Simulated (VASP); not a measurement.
Input:

```xyz
2
Lattice="0.0000 3.0361 3.0361 3.0361 0.0000 3.0361 3.0361 3.0361 0.0000" Properties=species:S:1:pos:R:3 pbc="T T T"
Hg     0.0000     0.0000     0.0000
S      1.5181     1.5181     1.5181
```

These are rev-vdW-DF2, VASP's PBE PAW potentials (set 64) (plane waves; VASP) values and carry that method's errors. Numerical set-up: 520 eV cut-off, 11×11×11 Γ-centred mesh, first-order Methfessel-Paxton smearing of 0.10 eV, potentials Hg S.

Give the stress tensor in GPa (positive for a compressed cell).

```
-2.76   0.00   0.00
 0.00  -2.76   0.00
 0.00   0.00  -2.76
```
The pressure is its mean diagonal, -2.76 GPa.

The compound is HgS in the zinc blende structure, metacinnabar; cinnabar is the stable form. This cell is one point of a volume scan, at 1.06 of the reference volume.
